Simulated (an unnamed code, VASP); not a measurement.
**Cross-check of Si27C26 (V_C) between VASP and the unnamed code**

One calculation is typed for both programs; each brings its own data sets. How far apart do they land? The structure shown is the start of the unnamed-code relaxation below; VASP solves that cell, so the two are compared at the walk's first step.

Program: the unnamed code. Level of theory: plane waves, with VASP 6.6.1 beside it; r2SCAN. Results are calculated unless marked as measured.

## 1. Set-up

The cell holds 53 atoms: 27 Si and 26 C. Cell: a = 9.242 Å, b = 9.242 Å, c = 9.242 Å, α = 60.0°, β = 60.0°, γ = 60.0°. It derives from SiC (SiC (F-43m)). Nearest the centre at fractional (0.417, 0.417, 0.417): Si15 at 1.84 Å, Si23 at 1.87 Å, Si17 at 1.89 Å, Si14 at 1.92 Å, C46 at 3.04 Å, C48 at 3.05 Å, C35 at 3.07 Å, C32 at 3.08 Å. The cell carries charge +2.

## 2. The unnamed code: relaxation, r2SCAN

The unnamed code runs on its default PAW (the set named soft_2) files.

The two programs are compared at the cell with which this relaxation starts, whose forces are those of its first step.

File input.yaml:

```yaml
crystal:
  lattice:
    - [0.0, 6.53484224, 6.53484224]
    - [6.53484224, 0.0, 6.53484224]
    - [6.53484224, 6.53484224, 0.0]
  atoms:
    - { symbol: Si, position: [0.0, 0.0, 0.0] }
    - { symbol: C, position: [0.08333333, 0.08333333, 0.08333333] }
    - { symbol: Si, position: [0.0, 0.0, 0.33333333] }
    - { symbol: C, position: [0.08333333, 0.08333333, 0.41666667] }
    - { symbol: Si, position: [0.0, 0.0, 0.66666667] }
    - { symbol: C, position: [0.08333333, 0.08333333, 0.75] }
    - { symbol: Si, position: [0.0, 0.33333333, 0.0] }
    - { symbol: C, position: [0.08333333, 0.41666667, 0.08333333] }
    - { symbol: Si, position: [0.0, 0.33333333, 0.33333333] }
    - { symbol: C, position: [0.08333333, 0.41666667, 0.41666667] }
    - { symbol: Si, position: [0.0, 0.33333333, 0.66666667] }
    - { symbol: C, position: [0.08333333, 0.41666667, 0.75] }
    - { symbol: Si, position: [0.0, 0.66666667, 0.0] }
    - { symbol: C, position: [0.08333333, 0.75, 0.08333333] }
    - { symbol: Si, position: [0.0, 0.66666667, 0.33333333] }
    - { symbol: C, position: [0.08333333, 0.75, 0.41666667] }
    - { symbol: Si, position: [0.0, 0.66666667, 0.66666667] }
    - { symbol: C, position: [0.08333333, 0.75, 0.75] }
    - { symbol: Si, position: [0.33333333, 0.0, 0.0] }
    - { symbol: C, position: [0.41666667, 0.08333333, 0.08333333] }
    - { symbol: Si, position: [0.33333333, 0.0, 0.33333333] }
    - { symbol: C, position: [0.41666667, 0.08333333, 0.41666667] }
    - { symbol: Si, position: [0.33333333, 0.0, 0.66666667] }
    - { symbol: C, position: [0.41666667, 0.08333333, 0.75] }
    - { symbol: Si, position: [0.33333333, 0.33333333, 0.0] }
    - { symbol: C, position: [0.41666667, 0.41666667, 0.08333333] }
    - { symbol: Si, position: [0.33333333, 0.33333333, 0.33333333] }
    - { symbol: Si, position: [0.33333333, 0.33333333, 0.66666667] }
    - { symbol: C, position: [0.41666667, 0.41666667, 0.75] }
    - { symbol: Si, position: [0.33333333, 0.66666667, 0.0] }
    - { symbol: C, position: [0.41666667, 0.75, 0.08333333] }
    - { symbol: Si, position: [0.33333333, 0.66666667, 0.33333333] }
    - { symbol: C, position: [0.41666667, 0.75, 0.41666667] }
    - { symbol: Si, position: [0.33333333, 0.66666667, 0.66666667] }
    - { symbol: C, position: [0.41666667, 0.75, 0.75] }
    - { symbol: Si, position: [0.66666667, 0.0, 0.0] }
    - { symbol: C, position: [0.75, 0.08333333, 0.08333333] }
    - { symbol: Si, position: [0.66666667, 0.0, 0.33333333] }
    - { symbol: C, position: [0.75, 0.08333333, 0.41666667] }
    - { symbol: Si, position: [0.66666667, 0.0, 0.66666667] }
    - { symbol: C, position: [0.75, 0.08333333, 0.75] }
    - { symbol: Si, position: [0.66666667, 0.33333333, 0.0] }
    - { symbol: C, position: [0.75, 0.41666667, 0.08333333] }
    - { symbol: Si, position: [0.66666667, 0.33333333, 0.33333333] }
    - { symbol: C, position: [0.75, 0.41666667, 0.41666667] }
    - { symbol: Si, position: [0.66666667, 0.33333333, 0.66666667] }
    - { symbol: C, position: [0.75, 0.41666667, 0.75] }
    - { symbol: Si, position: [0.66666667, 0.66666667, 0.0] }
    - { symbol: C, position: [0.75, 0.75, 0.08333333] }
    - { symbol: Si, position: [0.66666667, 0.66666667, 0.33333333] }
    - { symbol: C, position: [0.75, 0.75, 0.41666667] }
    - { symbol: Si, position: [0.66666667, 0.66666667, 0.66666667] }
    - { symbol: C, position: [0.75, 0.75, 0.75] }
  host:
    repeats: [3, 3, 3]
    atoms:
      - { symbol: Si, position: [0.0, 0.0, 0.0] }
      - { symbol: C, position: [0.25, 0.25, 0.25] }
total_charge: 2
basis:
  ecutwfc: 500
  xc_grid: 2
hamiltonian:
  xc: r2scan
kpoints:
  mp_grid: { grid: [2, 2, 2], shift: [0.5, 0.5, 0.5] }
magnetization:
  spin_polarized: true
  initial_magnetization: 2
  spin_locking: { lock_magnetization: hard }
scf:
  occupations: { method: fixed }
  max_iter: 100
output:
  forces: true
  charged_corrections:
    epsilon: 7.01
    static_epsilon: 10.34
    defect_position: [0.416667, 0.416667, 0.416667]
relax:
  f_tol: 0.02
  max_steps: 80
  random_displacement: { amplitude: 0.05, seed: 217 }
checkpoint:
  write: "../qp2_M2.relax.run"
  compress: false
  write_wavefunctions: true
  write_every: 100000
```

Command:

```
dft run input.yaml --threads 4 --pin off --max-ram 7536MiB --backend cpu --events-out ev --progress --plain --runs-dir out
```

Numbers of over 12 decimals in the logs are rounded to 6 here.

Output:

```text
Warning: This run holds its total moment fixed (magnetization.spin_locking.lock_magnetization: hard) and mixes its density by anderson or broyden (scf.mixing.algorithm, typed or taken by auto). Slabs with a fixed moment have converged under broyden above another state at the same moment, at the default mixing steps and at smaller ones, and under scf.lower_state_search: standard, light or off a state that such a mixer [...]
Engine: dft, aarch64-unknown-linux-gnu
Pseudopotentials: kind: paw
Pseudopotential: Si, paw, valence charge 4, recommended cutoff 500 eV (meta_gga), Si.paw
Pseudopotential: C, paw, valence charge 4, recommended cutoff 500 eV (meta_gga), C.paw
Functional definition: r2SCAN
  parameter k0 = 0.174
  parameter k1 = 0.065
  parameter a1 = 4.9479
  exchange = r2scan_x(k0 = k0, k1 = k1, a1 = a1)
  correlation = r2scan_c
Crystal: 53 atoms, lattice volume = 558.130 Å³
Basis set: ecut = 500 eV, 14163 PW (Γ), exchange–correlation on 144×144×144 points (8 copies of the dense FFT grid, shifted against one another)
Bands: 159, of which v1, the nominal top of the filled ones, is band 105 counted from 1 (104 counted from 0)
Symmetry: 1 space group operations
k-points: 4 of 8 (time reversal used)
Non-local potential: Si, projectors of the file, l = 0: 2, l = 1: 2, l = 2: 2
Non-local potential: C, projectors of the file, l = 0: 2, l = 1: 2, l = 2: 1
PAW form: soft (Blöchl's): semilocal exchange-correlation on the pseudo side does not see the compensation charge
PAW frozen core: Si, regenerated for the run's functional (the file was generated under x = pbe(κ = 0.804, μ = 0.219515), c = pbe(β = 0.066725))
PAW frozen core: C, regenerated for the run's functional (the file was generated under x = pbe(κ = 0.804, μ = 0.219515), c = pbe(β = 0.066725))
PAW one-centre angular grid: Si, 302 points (default); XC on 160 Gauss nodes
PAW one-centre angular grid: C, 302 points (default); XC on 239 of its mesh's 2573 points in the sphere
Initial density: superposition of atomic densities (chi_scale 0.1, normalization cell)
Starting moments: Σ|m| = 2 μB on 53 of 53 sites
Initial wavefunctions: pseudopotential atomic-orbital guess
Functional: x = r2scan, c = r2scan; τ floored in thin density (d = 2e-4 eV/Å³)
SCF iter   1: F=—  HF=-23867.232840 eV  |F-HF|=—  |Δ(HF+E_count)|=         —  Δρ=7.58e-2 (↑7.37e-2 ↓7.58e-2)  dr2=1.69e2  dr2_τ=3.98e0  dr2_m=8.09e-2  M=2.000 μB ∫|m|=2.000 μB  β_m=1.20  ethr=3.10e-3  ⟨swp⟩=4.2  Hψ=4444  notcnv=0  defer=398
preconditioner: auto → Resta (q_TF=auto, 2.318 Å⁻¹)  ε∞=3.8  [insulator: Δε(μ)=0.185 eV  Ē_g=13.525 eV  n_scr=112 (ndim 8)  ℏωp=22.8 eV  f_vac=0.000  ε∞_Penn≈3.8]
spin=Collinear: Resta preconditioning applied to the charge; magnetization (m = ρ↑ − ρ↓) channel mixes plain (no charge-response kernel on spin).
SCF iter   2: F=—  HF=-23836.089033 eV  |F-HF|=—  |Δ(HF+E_count)|=    3.11e1  Δρ=4.26e-2 (↑4.26e-2 ↓4.16e-2)  dr2=5.05e1  dr2_τ=3.67e-1  dr2_m=4.95e-3  M=2.000 μB ∫|m|=2.020 μB  β_m=1.20  ethr=3.10e-3  ⟨swp⟩=3.0  Hψ=2246  notcnv=0  defer=413  κ⁻¹=1.0e0(r=1)
SCF iter   3: F=—  HF=-23826.931247 eV  |F-HF|=—  |Δ(HF+E_count)|=    9.16e0  Δρ=1.61e-2 (↑1.59e-2 ↓1.61e-2)  dr2=4.51e0  dr2_τ=1.76e-2  dr2_m=1.40e-2  M=2.000 μB ∫|m|=2.106 μB  β_m=1.20  ethr=3.10e-3  ⟨swp⟩=3.1  Hψ=1996  notcnv=0  defer=411  κ⁻¹=6.2e-2(r=2)
SCF iter   4: F=—  HF=-23827.300290 eV  |F-HF|=—  |Δ(HF+E_count)|=   3.69e-1  Δρ=1.07e-2 (↑1.07e-2 ↓1.07e-2)  dr2=1.70e0  dr2_τ=7.92e-3  dr2_m=1.14e-3  M=2.000 μB ∫|m|=2.139 μB  β_m=1.20  ethr=2.15e-3  ⟨swp⟩=2.2  Hψ=1645  notcnv=0  defer=415  κ⁻¹=5.6e-3(r=3)
SCF iter   5: F=—  HF=-23827.538668 eV  |F-HF|=—  |Δ(HF+E_count)|=   2.38e-1  Δρ=2.99e-3 (↑2.99e-3 ↓2.84e-3)  dr2=1.32e-1  dr2_τ=7.78e-4  dr2_m=1.44e-3  M=2.000 μB ∫|m|=2.170 μB  β_m=1.20  ethr=8.08e-4  ⟨swp⟩=2.9  Hψ=1496  notcnv=0  defer=416  κ⁻¹=6.1e-4(r=4)
SCF iter   6: F=—  HF=-23827.570496 eV  |F-HF|=—  |Δ(HF+E_count)|=   3.18e-2  Δρ=1.06e-3 (↑1.02e-3 ↓1.06e-3)  dr2=2.55e-2  dr2_τ=1.20e-4  dr2_m=3.43e-4  M=2.000 μB ∫|m|=2.137 μB  β_m=1.20  ethr=6.29e-5  ⟨swp⟩=2.0  Hψ=1698  notcnv=0  defer=416  κ⁻¹=2.7e-4(r=5)
SCF iter   7: F=—  HF=-23827.573120 eV  |F-HF|=—  |Δ(HF+E_count)|=   2.62e-3  Δρ=4.56e-4 (↑4.22e-4 ↓4.56e-4)  dr2=2.77e-3  dr2_τ=2.16e-5  dr2_m=5.65e-5  M=2.000 μB ∫|m|=2.129 μB  β_m=1.20  ethr=1.22e-5  ⟨swp⟩=2.5  Hψ=1599  notcnv=0  defer=416  κ⁻¹=2.5e-5(r=6)
[...]
k-point 2 ↑: bands = [... 101 lower, 8.3221, 8.4099, 8.6305, 8.7909, 10.6826, 11.2404, 11.4902, 11.7083, ... 50 higher]
  k-point 3 ↓: bands = [... 101 lower, 8.4449, 8.4891, 8.7095, 8.8865, 11.2767, 11.5141, 11.9804, 12.0219, ... 50 higher]
--- Relaxed structure (7 steps of the walk, 5 accepted, 0 SCFs on fresh bases) ---
  F+E_penalty+E_count = -23829.33741011 eV   max|allowed force component| = 8.346e-3 eV/Å
  atoms:
    - { symbol: Si, position: [-0.000625184, -0.000296792, 0.000509406] }
    - { symbol: C, position: [0.082110, 0.083000, 0.083617] }
    - { symbol: Si, position: [-0.000279679, 0.000504291, 0.333291] }
    - { symbol: C, position: [0.082076, 0.083105, 0.417198] }
    - { symbol: Si, position: [-0.000767806, -0.000244392, 0.667404] }
    - { symbol: C, position: [0.081939, 0.083147, 0.750340] }
    - { symbol: Si, position: [-0.000192505, 0.332638, 0.00103137] }
    - { symbol: C, position: [0.082141, 0.416583, 0.083658] }
    - { symbol: Si, position: [-0.000238553, 0.332348, 0.333010] }
    - { symbol: C, position: [0.082161, 0.417013, 0.417640] }
    - { symbol: Si, position: [-0.00136196, 0.332763, 0.667695] }
    - { symbol: C, position: [0.081833, 0.417004, 0.749308] }
    - { symbol: Si, position: [-0.000723328, 0.666591, 0.000556841] }
    - { symbol: C, position: [0.081975, 0.749761, 0.083737] }
    - { symbol: Si, position: [-0.0012156, 0.666897, 0.333566] }
    - { symbol: C, position: [0.081897, 0.748756, 0.417621] }
    - { symbol: Si, position: [-0.00129413, 0.666997, 0.667714] }
    - { symbol: C, position: [0.081840, 0.749763, 0.750380] }
    - { symbol: Si, position: [0.331891, 0.000475105, 0.00113552] }
    - { symbol: C, position: [0.415666, 0.083040, 0.083649] }
    - { symbol: Si, position: [0.331709, 0.000392245, 0.333108] }
    - { symbol: C, position: [0.416219, 0.082448, 0.417787] }
    - { symbol: Si, position: [0.332200, -0.000840679, 0.667850] }
    - { symbol: C, position: [0.415945, 0.083019, 0.749235] }
    - { symbol: Si, position: [0.331739, 0.332352, 0.00102959] }
    - { symbol: C, position: [0.416208, 0.416982, 0.083432] }
    - { symbol: Si, position: [0.329723, 0.329347, 0.330651] }
    - { symbol: Si, position: [0.330145, 0.331525, 0.673310] }
    - { symbol: C, position: [0.416161, 0.417201, 0.749380] }
    - { symbol: Si, position: [0.332236, 0.666905, 0.000168923] }
    - { symbol: C, position: [0.415960, 0.748588, 0.083773] }
    - { symbol: Si, position: [0.330285, 0.673122, 0.332262] }
    - { symbol: C, position: [0.416208, 0.749055, 0.417910] }
    - { symbol: Si, position: [0.332311, 0.666873, 0.667737] }
    - { symbol: C, position: [0.415207, 0.749788, 0.750614] }
    - { symbol: Si, position: [0.666322, -0.000361536, 0.000415922] }
    - { symbol: C, position: [0.748708, 0.083062, 0.083645] }
    - { symbol: Si, position: [0.666679, -0.00106408, 0.333468] }
    - { symbol: C, position: [0.747793, 0.082779, 0.417564] }
    - { symbol: Si, position: [0.666234, -0.000435853, 0.667590] }
    - { symbol: C, position: [0.748638, 0.083040, 0.750262] }
    - { symbol: Si, position: [0.666652, 0.332680, -0.000285481] }
    - { symbol: C, position: [0.747929, 0.416914, 0.083269] }
    - { symbol: Si, position: [0.672111, 0.331040, 0.331470] }
    - { symbol: C, position: [0.747695, 0.417135, 0.417690] }
    - { symbol: Si, position: [0.666297, 0.332883, 0.667460] }
    - { symbol: C, position: [0.748744, 0.416421, 0.750228] }
    - { symbol: Si, position: [0.666280, 0.666888, 0.000267092] }
    - { symbol: C, position: [0.748671, 0.749696, 0.083616] }
    - { symbol: Si, position: [0.666377, 0.666777, 0.333660] }
    - { symbol: C, position: [0.748846, 0.749644, 0.417027] }
    - { symbol: Si, position: [0.666054, 0.666364, 0.667213] }
    - { symbol: C, position: [0.748549, 0.749743, 0.750359] }
```

The job ended after 7.7 min (4 threads of Arm Neoverse V1, shared host; peak memory 3.2 GiB).

(Part 1 of 2 ends here.)

[Lines on the potential files, build, host, timing and source positions are cut from VASP's logs without a mark.]

[Logs are printed without paths, hosts, clocks, repeated set-up lines and the standing remarks that a program may print on its own settings, such as how far it seeks lower states.]

[Hosts, paths, dates, database ids (printed as entryN), source tags and the programs' standing remarks are cut or masked in the printed files.]

[VASP runs that did not converge can be left out without a line of their own.]
